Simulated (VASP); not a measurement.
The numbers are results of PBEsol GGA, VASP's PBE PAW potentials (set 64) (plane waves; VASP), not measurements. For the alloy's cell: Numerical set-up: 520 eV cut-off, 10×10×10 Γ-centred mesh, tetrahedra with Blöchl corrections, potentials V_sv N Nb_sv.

```csv
end member,E (eV/atom),V (Å³/atom),gap (eV)
NbN (rock salt),-10.9512,10.48,0.00
VN (rock salt),-10.2810,8.46,0.00
```

An ordered cell with a fraction 0.75 of the second end member relaxes to

```cif
data_N4NbV3
_chemical_formula_sum 'V3 N4 Nb1'
_space_group_name_H-M_alt 'P 1'
_space_group_IT_number 1
_cell_length_a 4.17168
_cell_length_b 4.17168
_cell_length_c 4.17168
_cell_angle_alpha 90.000
_cell_angle_beta 90.000
_cell_angle_gamma 90.000
loop_
_space_group_symop_operation_xyz
  'x, y, z'
loop_
_atom_site_label
_atom_site_type_symbol
_atom_site_fract_x
_atom_site_fract_y
_atom_site_fract_z
_atom_site_occupancy
V1 V 0.00000 0.00000 0.00000 1
V2 V 0.50000 0.50000 0.00000 1
V3 V 0.50000 0.00000 0.50000 1
N1 N 0.50000 0.50000 0.50000 1
N2 N 0.00000 0.00000 0.50000 1
N3 N 0.00000 0.50000 0.00000 1
N4 N 0.50000 0.00000 0.00000 1
Nb1 Nb 0.00000 0.50000 0.50000 1
```

### Question
Estimate the mixing energy, the deviation from a linear volume and the gap.

### Answer
Its energy is -10.4117 eV/atom, so the mixing energy is 37 meV/atom. The volume of 9.07 Å³/atom lies +1.2 % from the linear mean. The cell is without a gap at this level.
